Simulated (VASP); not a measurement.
# Gd2SO2 (P-3m1) in VASP: a series of runs, part 2 of 2

VASP 6.6.1. Earlier steps stand in the parts before.

## (3) Single point, LDA+U, collinear spin, twin_end start

Input file INCAR:

```
PREC     = Accurate       # precision mode
ENCUT    = 520            # plane-wave cutoff, eV
EDIFF    = 1E-6           # SCF threshold, eV
ISMEAR   = 0              # smearing method
SIGMA    = 0.05           # smearing width, eV
LREAL    = F              # projectors in reciprocal space
LASPH    = T              # aspherical terms in the spheres
NELM     = 150            # most SCF steps
ALGO     = Normal         # electronic algorithm
ISIF     = 2              # what is computed and relaxed
LWAVE    = F              # write WAVECAR
LCHARG   = F              # write CHGCAR
ISPIN    = 2              # spin polarisation
MAGMOM   = 7.51 7.51 -0.02 -0.02 -0.02 # initial moments
LORBIT   = 11             # projections on sites
LMAXMIX  = 6              # l up to which the mixer works
LDAU     = T              # DFT+U
LDAUTYPE = 2            
LDAUL    = 3 -1 -1        # shell
LDAUU    = 3 0 0          # U, eV
LDAUJ    = 0 0 0        
LDAUPRINT= 1            
GGA      = CA             # functional
NBANDS   = 39             # bands
```

Input file KPOINTS:

```
Automatic mesh
0
Gamma
  6 6 3
```

Input file POSCAR:

```
Gd2SO2
1.0
    3.8735225400      0.0000000000      0.0000000000
   -1.9367612700      3.3545689200      0.0000000000
    0.0000000000      0.0000000000      6.5975458700
Gd O S
2 2 1
Direct
    0.3333333333      0.6666666667      0.2800000000
    0.6666666667      0.3333333333      0.7200000000
    0.3333333333      0.6666666667      0.6300000000
    0.6666666667      0.3333333333      0.3700000000
    0.0000000000      0.0000000000      0.0000000000
```

Potentials or basis: VASP PAW PBE potentials, release 64 (Gd, O, S).

Command:

```
$ cat potpaw_PBE.64/Gd/POTCAR potpaw_PBE.64/O/POTCAR potpaw_PBE.64/S/POTCAR > POTCAR
$ mpirun -np 1 vasp_std > vasp.out
```

OUTCAR:

```text
PREC = Accurate
   ENCUT = 520
   EDIFF = 1E-6
   ISMEAR = 0
   LREAL = F
   LASPH = T
   NELM = 150
   ISIF = 2
   ISPIN = 2
   LORBIT = 11
   GGA = CA

 ion  position               nearest neighbor table
   1  0.333  0.667  0.280-   3 2.31   4 2.31   4 2.31   4 2.31   5 2.90   5 2.90   5 2.90
   2  0.667  0.333  0.720-   4 2.31   3 2.31   3 2.31   3 2.31   5 2.90   5 2.90   5 2.90
   3  0.333  0.667  0.630-   1 2.31   2 2.31   2 2.31   2 2.31
   4  0.667  0.333  0.370-   2 2.31   1 2.31   1 2.31   1 2.31
   5  0.000  0.000  0.000-   1 2.90   2 2.90   2 2.90   1 2.90   2 2.90   1 2.90

  LATTYP: Found a hexagonal cell.
 ALAT       =     3.8735225400
 C/A-ratio  =     1.7032418947

  Lattice vectors:

 A1 = (   3.8735225400,   0.0000000000,   0.0000000000)
 A2 = (  -1.9367612700,   3.3545689200,   0.0000000000)
 A3 = (   0.0000000000,   0.0000000000,   6.5975458700)

Analysis of symmetry for initial positions (statically):
=====================================================================
 Subroutine PRICEL returns:
 Original cell was already a primitive cell.

 Routine SETGRP: Setting up the symmetry group for a
 hexagonal supercell.

 Subroutine GETGRP returns: Found 12 space group operations
 (whereof 12 operations were pure point group operations)
 out of a pool of 24 trial point group operations.

The static configuration has the point symmetry D_3d.

Analysis of symmetry for dynamics (positions and initial velocities):
=====================================================================
 Subroutine PRICEL returns:
 Original cell was already a primitive cell.

 Routine SETGRP: Setting up the symmetry group for a
 hexagonal supercell.

 Subroutine GETGRP returns: Found 12 space group operations
 (whereof 12 operations were pure point group operations)
 out of a pool of 24 trial point group operations.

The dynamic configuration has the point symmetry D_3d.

Analysis of structural, dynamic, and magnetic symmetry:
=====================================================================
 Subroutine PRICEL returns:
 Original cell was already a primitive cell.

 Routine SETGRP: Setting up the symmetry group for a
[... 218 lines left out ...]
  o =  0.0106  v =  0.0000  0.0000  0.0000  0.0000  0.0000  0.0000  0.0000  0.0000 -0.0000 -0.7566 -0.0000  0.0000  0.6538 -0.0000      0.0000  0.0000  0.0000  0.0000  0.0000  0.0000  0.0000  0.0000  0.0000  0.0000  0.0000  0.0000  0.0000  0.0000
  o =  0.0106  v =  0.0000  0.0000  0.0000  0.0000  0.0000  0.0000  0.0000 -0.0000 -0.6538  0.0000  0.0000  0.7566 -0.0000 -0.0000      0.0000  0.0000  0.0000  0.0000  0.0000  0.0000  0.0000  0.0000  0.0000  0.0000  0.0000  0.0000  0.0000  0.0000
  o =  0.0226  v =  0.0000  0.0000  0.0000  0.0000  0.0000  0.0000  0.0000 -0.6850 -0.0000  0.0000 -0.7285  0.0000  0.0000 -0.0000      0.0000  0.0000  0.0000  0.0000  0.0000  0.0000  0.0000  0.0000  0.0000  0.0000  0.0000  0.0000  0.0000  0.0000
  o =  0.9905  v = -0.8250 -0.0000 -0.0000  0.5651 -0.0000  0.0000 -0.0000  0.0000  0.0000  0.0000  0.0000  0.0000  0.0000  0.0000      0.0000  0.0000  0.0000  0.0000  0.0000  0.0000  0.0000  0.0000  0.0000  0.0000  0.0000  0.0000  0.0000  0.0000
  o =  0.9908  v =  0.0000  0.0000  0.4116 -0.0000  0.0000  0.9114  0.0000  0.0000  0.0000  0.0000  0.0000  0.0000  0.0000  0.0000      0.0000  0.0000  0.0000  0.0000  0.0000  0.0000  0.0000  0.0000  0.0000  0.0000  0.0000  0.0000  0.0000  0.0000
  o =  0.9908  v =  0.0000 -0.9114  0.0000 -0.0000 -0.4116  0.0000 -0.0000  0.0000  0.0000  0.0000  0.0000  0.0000  0.0000  0.0000      0.0000  0.0000  0.0000  0.0000  0.0000  0.0000  0.0000  0.0000  0.0000  0.0000  0.0000  0.0000  0.0000  0.0000
  o =  0.9914  v = -0.0000 -0.0000 -0.0000  0.0000  0.0000  0.0000  1.0000  0.0000  0.0000  0.0000  0.0000  0.0000  0.0000  0.0000      0.0000  0.0000  0.0000  0.0000  0.0000  0.0000  0.0000  0.0000  0.0000  0.0000  0.0000  0.0000  0.0000  0.0000
  o =  0.9916  v =  0.0000 -0.0000 -0.9114 -0.0000  0.0000  0.4116 -0.0000  0.0000  0.0000  0.0000  0.0000  0.0000  0.0000  0.0000      0.0000  0.0000  0.0000  0.0000  0.0000  0.0000  0.0000  0.0000  0.0000  0.0000  0.0000  0.0000  0.0000  0.0000
  o =  0.9916  v = -0.0000 -0.4116  0.0000  0.0000  0.9114 -0.0000 -0.0000  0.0000  0.0000  0.0000  0.0000  0.0000  0.0000  0.0000      0.0000  0.0000  0.0000  0.0000  0.0000  0.0000  0.0000  0.0000  0.0000  0.0000  0.0000  0.0000  0.0000  0.0000
  o =  0.9943  v = -0.5651 -0.0000  0.0000 -0.8250  0.0000  0.0000  0.0000  0.0000  0.0000  0.0000  0.0000  0.0000  0.0000  0.0000      0.0000  0.0000  0.0000  0.0000  0.0000  0.0000  0.0000  0.0000  0.0000  0.0000  0.0000  0.0000  0.0000  0.0000

 number of electron      53.9999984 magnetization      14.0000115

 Free energy of the ion-electron system (eV)
  ---------------------------------------------------
  ext. energy  EPLUGINS =         0.00000000
  ---------------------------------------------------
  free energy    TOTEN  =       -55.32945396 eV

  energy without entropy =      -55.32945396  energy(sigma->0) =      -55.32945396

 E-fermi :   2.9272     XC(G=0): -11.1392

 val. band max:        2.6130857929   @ k =   0.0000   0.0000   0.3333
 cond. band min:       5.2106770842   @ k =   0.0000   0.0000   0.0000
 fundamental gap:      2.5975912912
 Fermi energy:         2.9272394548

 spin component 1

 k-point     1 :       0.0000    0.0000    0.0000
  band No.  band energies     occupation
      1     -40.3419      1.00000
      2     -40.3020      1.00000
      3     -18.5843      1.00000
      4     -17.8336      1.00000
      5     -17.8336      1.00000
      6     -17.7508      1.00000
[... 703 lines left out ...]
     38       8.1573      0.00000
     39       8.9493      0.00000
 Fermi energy:         2.9272394548

 spin component 2

 k-point     1 :       0.0000    0.0000    0.0000
  band No.  band energies     occupation
      1     -37.5051      1.00000
      2     -37.4512      1.00000
      3     -16.9866      1.00000
      4     -15.7836      1.00000
      5     -15.7836      1.00000
      6     -15.6925      1.00000
[... 703 lines left out ...]
     38       8.8842      0.00000
     39       9.7695      0.00000

------------------------ aborting loop because EDIFF is reached ----------------------------------------

  FORCE on cell =-STRESS in cart. coord.  units (eV):
  Direction    XX          YY          ZZ          XY          YZ          ZX
  --------------------------------------------------------------------------------------
  -------------------------------------------------------------------------------------
  Total       -3.6132751     -3.6132751     -2.7182175      0.0000000      0.0000000      0.0000000
  in kB      -67.5283880    -67.5283879    -50.8006851      0.0000000      0.0000000      0.0000000
  external PRESSURE =     -61.9524870 kB  Pullay stress =       0.0000000 kB

 VOLUME and BASIS-vectors are now :
 -----------------------------------------------------------------------------
  energy-cutoff  :      520.00
  volume of cell :       85.73
      direct lattice vectors                 reciprocal lattice vectors
     3.873522540  0.000000000  0.000000000     0.258162948  0.149050448  0.000000000
    -1.936761270  3.354568920  0.000000000     0.000000000  0.298100896  0.000000000
     0.000000000  0.000000000  6.597545870     0.000000000  0.000000000  0.151571512

 POSITION                                       TOTAL-FORCE (eV/Angst)
 -----------------------------------------------------------------------------------
     -0.00000      2.23638      1.84731         0.000000     -0.000000      0.338722
      1.93676      1.11819      4.75023        -0.000000      0.000000     -0.338722
     -0.00000      2.23638      4.15645        -0.000000     -0.000000     -0.022450
      1.93676      1.11819      2.44109         0.000000      0.000000      0.022450
      0.00000      0.00000      0.00000        -0.000000     -0.000000     -0.000000
 -----------------------------------------------------------------------------------
    total drift:                               -0.000000      0.000000      0.000000

  FREE ENERGIE OF THE ION-ELECTRON SYSTEM (eV)
  ---------------------------------------------------
  free  energy   TOTEN  =       -55.3294539611 eV

  energy  without entropy=      -55.3294539611  energy(sigma->0) =      -55.32945396

 total charge

# of ion       s       p       d       f       tot
--------------------------------------------------
    1        2.023   5.618   0.486   7.010  15.138
    2        2.023   5.618   0.486   7.010  15.138
    3        1.548   3.448   0.000   0.000   4.996
    4        1.548   3.448   0.000   0.000   4.996
    5        1.306   2.450   0.000   0.000   3.756
--------------------------------------------------
tot          8.448  20.583   0.972  14.021  44.023

 magnetization (x)

# of ion       s       p       d       f       tot
--------------------------------------------------
    1       -0.003  -0.064   0.042   6.859   6.834
    2       -0.003  -0.064   0.042   6.859   6.834
    3       -0.003  -0.014   0.000   0.000  -0.017
    4       -0.003  -0.014   0.000   0.000  -0.017
    5       -0.002  -0.012   0.000   0.000  -0.014
--------------------------------------------------
tot         -0.013  -0.169   0.083  13.718  13.619
```

Wall time 4.3 min (1 thread of Intel Xeon Platinum 8488C (Sapphire Rapids), shared host); peak memory 0.25 GiB.

What came out:

```
Free energy                                           : -55.3295 eV
Pressure                                              : -6.2 GPa
Largest force                                         : 0.339 eV/Å
Band gap on the k mesh                                : 2.60 eV, indirect (least direct gap 2.68 eV)
Net moment                                            : 14.00 μB per cell
Site moments                                          : Gd +6.83; O -0.02; S -0.01 μB
Valence electrons inside the program's atomic spheres : Gd 15.14; O 5.00; S 3.76
```

Forces in eV/Å, atoms in the order of the input:
```
Gd   0.000  0.000  0.339
Gd   0.000  0.000 -0.339
O    0.000  0.000 -0.022
O    0.000  0.000  0.022
S    0.000  0.000  0.000
```

Eigenvalues of the final occupation matrices:
```tsv
site	spin	trace	eigenvalues
site 1 f	1	6.94	0.99 0.99 0.99 0.99 0.99 0.99 0.99
site 1 f	2	0.08	0.01 0.01 0.01 0.01 0.01 0.01 0.02
site 2 f	1	6.94	0.99 0.99 0.99 0.99 0.99 0.99 0.99
site 2 f	2	0.08	0.01 0.01 0.01 0.01 0.01 0.01 0.02
```

Caveat: the PAW data sets were made with another functional, which shifts forces and pressure a little; spin-orbit coupling is left out, which moves the levels of the heavy elements; an odd mesh through Γ misses points on the zone boundary, where band edges often lie.
